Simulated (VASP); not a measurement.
# RuRh (an interface model) in VASP: work function with LDA

Aim: the work function of RuRh (an interface model) with LDA.

All numbers are computed with VASP 6.6.1; they aren't measurements. Logs are shortened: lines on timing, memory, paths and dates and some standing lists are left out, and cuts for length are marked.

### Step 1. Starting point

The cell holds a interface, 8 atoms: a = 2.676 Å, b = 2.676 Å, c = 27.600 Å, α = 90.00°, β = 90.00°, γ = 120.00°.

The cell was built by a generator and needn't be a form met in nature.

### Step 2. Work function, LDA

The input, INCAR:

```
ALGO = Normal
DIPOL = 0.5 0.5 0.499
EDIFF = 1E-6
ENCUT = 520
GGA = CA
IDIPOL = 3
ISIF = 2
ISMEAR = 1
KPAR = 2
LASPH = True
LCHARG = True
LDIPOL = True
LREAL = False
LVACPOTAV = True
LVHAR = True
LWAVE = False
NELM = 100
PREC = Accurate
SIGMA = 0.1
```

The input, KPOINTS:

```
k-points
0
Gamma
  14 14 1
```

The input, POSCAR:

```
RuRh                                    
1.0
    2.6764199300      0.0000000000      0.0000000000
   -1.3382099600      2.3178476100      0.0000000000
    0.0000000000      0.0000000000     27.5997616100
  Ru              Rh            
     4     4
Selective dynamics
Direct
     0.3333330000000032    0.6666669999999968    0.2173931800000020   F   F   F
     0.6666669999999968    0.3333330000000032    0.2918976857679966   T   T   T
     0.3333330000000032    0.6666669999999968    0.3681924526493336   T   T   T
     0.6666669999999968    0.3333330000000032    0.4437899781890957   T   T   T
     0.6666669999999968    0.3333330000000032    0.5318789346991329   T   T   T
     0.3333340000000007    0.6666659999999993    0.6101318262698637   T   T   T
     0.0000000000000000    1.0000000000000000    0.6883344458238424   T   T   T
     0.6666669999999968    0.3333330000000032    0.7647331067008455   T   T   T
```

Potentials or basis: VASP PAW LDA potentials, release 64 (Ru_pv, Rh_pv).

Run with:

```
> cat potpaw_LDA.64/Ru_pv/POTCAR potpaw_LDA.64/Rh_pv/POTCAR > POTCAR
> mpirun -np 2 vasp_std > vasp.out
```

OUTCAR:

```text
EDIFF = 1E-6
   ENCUT = 520
   GGA = CA
   ISIF = 2
   ISMEAR = 1
   LASPH = True
   LREAL = False
   NELM = 100
   PREC = Accurate

 ion  position               nearest neighbor table
   1  0.333  0.667  0.217-   2 2.57   2 2.57   2 2.57
   2  0.667  0.333  0.292-   1 2.57   1 2.57   1 2.57   3 2.61   3 2.61   3 2.61
   3  0.333  0.667  0.368-   4 2.60   4 2.60   4 2.60   2 2.61   2 2.61   2 2.61
   4  0.667  0.333  0.444-   5 2.43   3 2.60   3 2.60   3 2.60
   5  0.667  0.333  0.532-   4 2.43   6 2.66   6 2.66   6 2.66
   6  0.333  0.667  0.610-   7 2.65   7 2.65   7 2.65   5 2.66   5 2.66   5 2.66
   7  0.000  0.000  0.688-   8 2.61   8 2.61   8 2.61   6 2.65   6 2.65   6 2.65
   8  0.667  0.333  0.765-   7 2.61   7 2.61   7 2.61

  LATTYP: Found a hexagonal cell.
 ALAT       =     2.6764199300
 C/A-ratio  =    10.3121940248

  Lattice vectors:

 A1 = (   2.6764199300,   0.0000000000,   0.0000000000)
 A2 = (  -1.3382099600,   2.3178476100,   0.0000000000)
 A3 = (   0.0000000000,   0.0000000000,  27.5997616100)

Analysis of symmetry for initial positions (statically):
=====================================================================
 Subroutine PRICEL returns:
 Original cell was already a primitive cell.

 Routine SETGRP: Setting up the symmetry group for a
 hexagonal supercell.

 Subroutine GETGRP returns: Found  6 space group operations
 (whereof  6 operations were pure point group operations)
 out of a pool of 24 trial point group operations.

The static configuration has the point symmetry C_3v.

Analysis of symmetry for dynamics (positions and initial velocities):
=====================================================================
 Subroutine PRICEL returns:
 Original cell was already a primitive cell.

 Routine SETGRP: Setting up the symmetry group for a
 hexagonal supercell.

 Subroutine GETGRP returns: Found  6 space group operations
 (whereof  6 operations were pure point group operations)
 out of a pool of 24 trial point group operations.

The dynamic configuration has the point symmetry C_3v.

Analysis of constrained symmetry for selective dynamics:
=====================================================================
 Subroutine PRICEL returns:
 Original cell was already a primitive cell.

 Routine SETGRP: Setting up the symmetry group for a
 hexagonal supercell.

 Subroutine GETGRP returns: Found  6 space group operations
 (whereof  6 operations were pure point group operations)
[... 125 lines left out ...]
   NUPDOWN=      -1.0000    fix difference up-down
   EMIN   =  10.00;   EMAX   =-10.00  energy-range for DOS
   EFERMI =   0.00;   METHOD = LEGACY
   ISMEAR =     1;   SIGMA  =   0.10  broadening in eV -4-tet -1-fermi 0-gaus
   EFERMI_NEDOS =   21; number of points for ismear=-14 and -15
   IALGO  =     38    algorithm
   IMIX   =      4    mixing-type and parameters
     AMIX     =   0.40;   BMIX     =  1.00
     AMIX_MAG =   1.60;   BMIX_MAG =  1.00
  volume/ion in A,a.u.               =      21.40       144.43
  Fermi-wavevector in a.u.,A,eV,Ry     =   1.437847  2.717137 28.128739  2.067404
  Thomas-Fermi vector in A             =   2.556879
   LORBIT       =      0    0 simple, 1 ext, 2 COOP (PROOUT), +10 PAW based schemes
   GGA     = CA    functional components
   LHFCALC =     F    Hartree Fock is set to
   AEXX    =    0.0000 exact exchange contribution
   IVDW    =     0    specifies the selected vdW correction
   LEPSILON=     F    determine dielectric tensor
   LRPA    =     F    only Hartree local field effects (RPA)
 non-spin polarized calculation
 Methfessel and Paxton  Order N= 1 SIGMA  =   0.10
  energy-cutoff  :      520.00
  volume of cell :      171.22
 maximum number of plane-waves:      4679
 NGX is ok and might be reduce to    20
   NGX =  9   NGY =  9   NGZ =103

 dipolmoment           0.000000      0.000000     -0.000652 electrons x Angstroem

 number of electron     116.0000011 magnetization

 dipolmoment           0.000000      0.000000      0.004292 electrons x Angstroem

 Free energy of the ion-electron system (eV)
  ---------------------------------------------------
  ext. energy  EPLUGINS =         0.00000000
  ---------------------------------------------------
  free energy    TOTEN  =       -74.69134356 eV

  energy without entropy =      -74.69551022  energy(sigma->0) =      -74.69273245

 E-fermi :   5.8385     XC(G=0):  -9.8121

 val. band max:        5.8084636870   @ k =   0.2857   0.0714   0.0000
 cond. band min:       5.8405370494   @ k =   0.3571   0.2143   0.0000
 fundamental gap:      0.0320733624
 Fermi energy:         5.8384816960

 k-point     1 :       0.0000    0.0000    0.0000
  band No.  band energies     occupation
      1     -41.1083      2.00000
      2     -40.7839      2.00000
      3     -40.4860      2.00000
      4     -40.4860      2.00000
      5     -40.4384      2.00000
      6     -40.3726      2.00000
[... 1717 lines left out ...]
     68      13.0308      0.00000
     69      13.3416      0.00000

------------------------ aborting loop because EDIFF is reached ----------------------------------------

  FORCE on cell =-STRESS in cart. coord.  units (eV):
  Direction    XX          YY          ZZ          XY          YZ          ZX
  --------------------------------------------------------------------------------------
  -------------------------------------------------------------------------------------
  Total       -5.5544241     -5.5544239     -0.4217934     -0.0000000      0.0000000     -0.0000000
  in kB      -51.9762754    -51.9762736     -3.9469891     -0.0000001      0.0000000     -0.0000000
  external PRESSURE =     -35.9665127 kB  Pullay stress =       0.0000000 kB

 VOLUME and BASIS-vectors are now :
 -----------------------------------------------------------------------------
  energy-cutoff  :      520.00
  volume of cell :      171.22
      direct lattice vectors                 reciprocal lattice vectors
     2.676419930  0.000000000  0.000000000     0.373633445  0.215717373  0.000000000
    -1.338209960  2.317847610  0.000000000     0.000000000  0.431434748  0.000000000
     0.000000000  0.000000000 27.599761610     0.000000000  0.000000000  0.036232197

 POSITION                                       TOTAL-FORCE (eV/Angst)
 -----------------------------------------------------------------------------------
     -0.00000      1.54523      6.00000        -0.000000     -0.000000      0.034341
      1.33821      0.77262      8.05631         0.000000     -0.000000     -0.006877
     -0.00000      1.54523     10.16202        -0.000000      0.000000     -0.004310
      1.33821      0.77262     12.24850         0.000000      0.000000      0.000634
      1.33821      0.77262     14.67973        -0.000000      0.000000     -0.011656
      0.00000      1.54523     16.83949         0.000000      0.000000      0.009370
      0.00000      0.00000     18.99787        -0.000000     -0.000000     -0.008046
      1.33821      0.77262     21.10645        -0.000000     -0.000000     -0.013456
 -----------------------------------------------------------------------------------
    total drift:                               -0.005453      0.003148      0.001234

  FREE ENERGIE OF THE ION-ELECTRON SYSTEM (eV)
  ---------------------------------------------------
  free  energy   TOTEN  =       -74.6913435595 eV

  energy  without entropy=      -74.6955102195  energy(sigma->0) =      -74.69273245

 vacuum level on the upper side and lower side of the slab        11.400        11.274
```

OSZICAR:

```text
N       E                     dE             d eps       ncg     rms          rms(c)
DAV:   1     0.150461736582E+04    0.15046E+04   -0.73692E+04  3608   0.179E+03
DAV:   2    -0.227491337946E+02   -0.15274E+04   -0.14867E+04  3520   0.565E+02
DAV:   3    -0.772061780404E+02   -0.54457E+02   -0.51569E+02  4065   0.110E+02
[... 35 lines left out ...]
DAV:  39    -0.746913362063E+02    0.12424E-05   -0.13769E-05  3120   0.170E-02    0.316E-02
DAV:  40    -0.746913374561E+02   -0.12499E-05   -0.69405E-06  2680   0.108E-02    0.192E-02
DAV:  41    -0.746913396557E+02   -0.21996E-05   -0.41264E-06  2427   0.906E-03    0.893E-03
DAV:  42    -0.746913428414E+02   -0.31857E-05   -0.23910E-06  2180   0.699E-03    0.302E-03
DAV:  43    -0.746913435595E+02   -0.71804E-06   -0.45869E-07  1921   0.321E-03
   1 F= -.74691344E+02 E0= -.74692732E+02  d E =0.416666E-02
```

stdout:

```text
POSCAR found type information on POSCAR RuRh
 POSCAR found :  2 types and       8 ions
 scaLAPACK will be used
 LDA part: xc-table for (Slater(with rela. corr.)+CA(PZ))
 , standard interpolation
 POSCAR, INCAR and KPOINTS ok, starting setup
 FFT: planning ... GRIDC
 FFT: planning ... GRID_SOFT
 FFT: planning ... GRID
 WAVECAR not read
 entering main loop
 -----------------------------------------------------------------------------
|                                                                             |
|           W    W    AA    RRRRR   N    N  II  N    N   GGGG   !!!           |
|           W    W   A  A   R    R  NN   N  II  NN   N  G    G  !!!           |
|           W    W  A    A  R    R  N N  N  II  N N  N  G       !!!           |
|           W WW W  AAAAAA  RRRRR   N  N N  II  N  N N  G  GGG   !            |
|           WW  WW  A    A  R   R   N   NN  II  N   NN  G    G                |
|           W    W  A    A  R    R  N    N  II  N    N   GGGG   !!!           |
|                                                                             |
|     Did not find any points to average over, which means that no vacuum     |
|     field-free region was found. Please increase the size of  your cell     |
|     in the dimension of the dipole correction to obtain accurate            |
|     workfunction values.                                                    |
|                                                                             |
 -----------------------------------------------------------------------------
```

Wall time 4.7 min (2 MPI ranks of Intel Xeon 6975P-C (Granite Rapids), shared host); peak memory 0.34 GiB.

Results:

- Free energy: -74.6913 eV
- Largest force: 0.034 eV/Å
- Band gap on the k mesh: none (metal or under the smearing width)
- Work function of the upper face: 5.56 eV
- Work function of the lower face: 5.44 eV

Forces in eV/Å, atoms in the order of the input:
```
Ru   0.000  0.000  0.034
Ru   0.000  0.000 -0.007
Ru   0.000  0.000 -0.004
Ru   0.000  0.000  0.001
Rh   0.000  0.000 -0.012
Rh   0.000  0.000  0.009
Rh   0.000  0.000 -0.008
Rh   0.000  0.000 -0.013
```

Levels at points of the mesh, in eV from the Fermi level:
```
           k point  band 55  band 56  band 57  band 58  band 59  band 60
(0.00, 0.00, 0.00)    -1.20    -1.20    -0.99    -0.99    -0.83    -0.83
(0.50, 0.00, 0.00)     0.61     0.78     0.96     1.09     1.34     1.49
```
